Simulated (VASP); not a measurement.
OSZICAR of a VASP run on Cd (hcp):

### OSZICAR
```
       N       E                     dE             d eps       ncg     rms          rms(c)
DAV:   1     0.162859136089E+03    0.16286E+03   -0.13384E+04  3072   0.150E+03
DAV:   2     0.563828503243E+00   -0.16230E+03   -0.15851E+03  3144   0.372E+02
DAV:   3    -0.256028642601E+01   -0.31241E+01   -0.31212E+01  3928   0.619E+01
DAV:   4    -0.256366416761E+01   -0.33777E-02   -0.33777E-02  3536   0.176E+00
DAV:   5    -0.256367292725E+01   -0.87596E-05   -0.87596E-05  3872   0.882E-02    0.584E+00
DAV:   6    -0.237105484291E+01    0.19262E+00   -0.51404E-01  3336   0.992E+00    0.442E+00
DAV:   7    -0.235578250159E+01    0.15272E-01   -0.46776E-02  3664   0.235E+00    0.212E+00
DAV:   8    -0.235374475223E+01    0.20377E-02   -0.42456E-03  3344   0.983E-01    0.121E-01
DAV:   9    -0.235375321870E+01   -0.84665E-05   -0.15471E-05  4144   0.520E-02    0.522E-02
DAV:  10    -0.235377197888E+01   -0.18760E-04   -0.11897E-05  3424   0.420E-02    0.375E-03
DAV:  11    -0.235377195293E+01    0.25947E-07   -0.17866E-07  2160   0.508E-03
   1 F= -.11386604E+01 E0= -.11386040E+01  d E =-.113866E+01
```

Problem. Which electronic solver shows in the log?

Solution. It is blocked Davidson (ALGO = Normal, or the opening steps of other solvers). The INCAR had ALGO = Normal.

Problem. Can the final energy be trusted as converged?

Solution. The run converged. It stopped with EDIFF = 1E-6, NELM = 100, NSW = 40 and EDIFFG = -0.02 after 1 ionic step (PBEsol GGA, plane waves, VASP's PBE PAW potentials (set 64)).

The compound is Cd in the hcp structure. This run relaxes the cell under an external pressure of 5 GPa, so F and E0 in the last line are enthalpies: they include the pV term, which the energies of the DAV lines leave out.
